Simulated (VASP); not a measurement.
Here is a VASP 6.6.1 calculation.

Contents of INCAR:

```
SYSTEM = SiP2
PREC = Accurate ; ENCUT = 520
EDIFF = 1E-6 ; ISMEAR = 0
SIGMA = 0.1 ; LREAL = .FALSE.
LASPH = .TRUE. ; NELM = 120
ALGO = Normal ; ISIF = 3
LWAVE = .FALSE. ; LCHARG = .FALSE.
GGA = PE ; IBRION = 2
NSW = 90 ; EDIFFG = -0.01
KPAR = 8
```

File KPOINTS:

```
Automatic mesh
0
G
  5 5 5
  0 0 0
```

The input POSCAR:

```
SiP2
1.0
    5.7400000000      0.0000000000      0.0000000000
    0.0000000000      5.7400000000      0.0000000000
    0.0000000000      0.0000000000      5.7400000000
Si P
4 8
Direct
    0.0000000000      0.0000000000      0.0000000000
    0.5000000000      0.5000000000      0.0000000000
    0.5000000000      0.0000000000      0.5000000000
    0.0000000000      0.5000000000      0.5000000000
    0.6084785100      0.8915214900      0.1084785100
    0.3915214900      0.1084785100      0.8915214900
    0.8915214900      0.1084785100      0.6084785100
    0.1084785100      0.8915214900      0.3915214900
    0.1084785100      0.6084785100      0.8915214900
    0.8915214900      0.3915214900      0.1084785100
    0.6084785100      0.6084785100      0.6084785100
    0.3915214900      0.3915214900      0.3915214900
```

Potentials or basis: VASP PAW PBE potentials, release 64 (Si, P).

Launch:

```bash
$ cat potpaw_PBE.64/Si/POTCAR potpaw_PBE.64/P/POTCAR > POTCAR
$ mpirun -np 8 vasp_std > vasp.out
```

Problem. Estimate the band gap on the k mesh.

Solution. None (metal or under the smearing width).

Problem. Predict the space group after relaxing (to 0.05 Å).

Solution. Pa-3 (No. 205).

Problem. Predict the relaxed volume.

Solution. 15.76 Å³/atom.

Problem. Estimate the relaxed cell.

Solution. a = 5.740 Å, b = 5.740 Å, c = 5.740 Å, α = 90.00°, β = 90.00°, γ = 90.00°.

Step by step:
| step | energy change (eV) | largest force (eV/Å) | pressure (GPa) | volume (Å³) |
| --- | --- | --- | --- | --- |
| 1 | 0.0000 | 0.0839 | 0.17 | 189.12 |
| 2 | -0.0008 | 0.0218 | -0.25 | 189.58 |
| 3 | -0.0011 | 0.0121 | -0.12 | 189.43 |
| 4 | -0.0012 | 0.0008 | 0.02 | 189.16 |

Run time: the PBE cell relaxation behind this (12 atoms in its input) took 62 s of wall time on 8 MPI ranks of AMD EPYC 7R13 (Zen 3). The host was shared with other jobs, which can slow a run.
